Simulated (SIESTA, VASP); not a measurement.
Input for VASP

### KPOINTS
```
Automatic mesh
0
Gamma
5 5 5
0 0 0
```

INCAR:
```
SYSTEM = ZrSi
PREC = Accurate
ENCUT = 300
EDIFF = 1E-6
NELM = 100
ALGO = Normal
LREAL = .FALSE.
LASPH = .TRUE.
ISMEAR = 0
SIGMA = 0.272
GGA = PS
LMAXMIX = 4
LWAVE = .FALSE.
LCHARG = .FALSE.
ISIF = 2
```

File POSCAR:
```
ZrSi
1
    1.8851240000    -4.9721080000     0.0000000000
    1.8851240000     4.9721080000     0.0000000000
    0.0000000000     0.0000000000     3.7557130000
Zr Si
2 2
Direct
  0.6451500000   0.3548500000   0.2500000000
  0.3548500000   0.6451500000   0.7500000000
  0.9218500000   0.0781500000   0.2500000000
  0.0781500000   0.9218500000   0.7500000000
```

POTCAR, in this order: Zr_sv Si (PBE.64 set). Program: vasp_std.

Problem. Translate it to SIESTA.

Solution. One input that does it (GGA PBEsol, numerical atomic orbitals DZP, PseudoDojo PBEsol standard norm-conserving potentials (rewritten from UPF to PSML)):
```
# files in the folder: Zr.psml Si.psml (PseudoDojo PBEsol standard)
SystemName  ZrSi
SystemLabel zrsi

NumberOfAtoms                4
NumberOfSpecies              2
%block ChemicalSpeciesLabel
  1 40 Zr
  2 14 Si
%endblock ChemicalSpeciesLabel
LatticeConstant              1.0 Ang
%block LatticeVectors
     1.885124000   -4.972108000    0.000000000
     1.885124000    4.972108000    0.000000000
     0.000000000    0.000000000    3.755713000
%endblock LatticeVectors
AtomicCoordinatesFormat      Ang
%block AtomicCoordinatesAndAtomicSpecies
     1.885124000   -1.443402952    0.938928250  1
     1.885124000    1.443402952    2.816784750  1
     1.885124000   -4.194967520    0.938928250  2
     1.885124000    4.194967520    2.816784750  2
%endblock AtomicCoordinatesAndAtomicSpecies

XC.functional                GGA
XC.authors                   PBEsol
PAO.BasisSize                DZP
PAO.EnergyShift              0.01 Ry
MeshCutoff                   400 Ry
%block kgrid.MonkhorstPack
    5   0   0  0.0
    0   5   0  0.0
    0   0   5  0.0
%endblock kgrid.MonkhorstPack
OccupationFunction           MP
OccupationMPOrder            0
ElectronicTemperature        0.272 eV

MaxSCFIterations             150
SCF.Mixer.Method             Pulay
SCF.Mixer.Weight             0.25
SCF.Mixer.History            8
SCF.DM.Tolerance             1.0E-05
Diag.ParallelOverK           true
WriteForces                  true
```
The two runs describe the same crystal, functional and task. Each code takes its own potentials, basis and convergence tests.

The structure comes from a computed database's ZrSi entry (Cmcm); how it stands against other phases isn't given here. The cell was not relaxed at this level, and it may have been scaled.
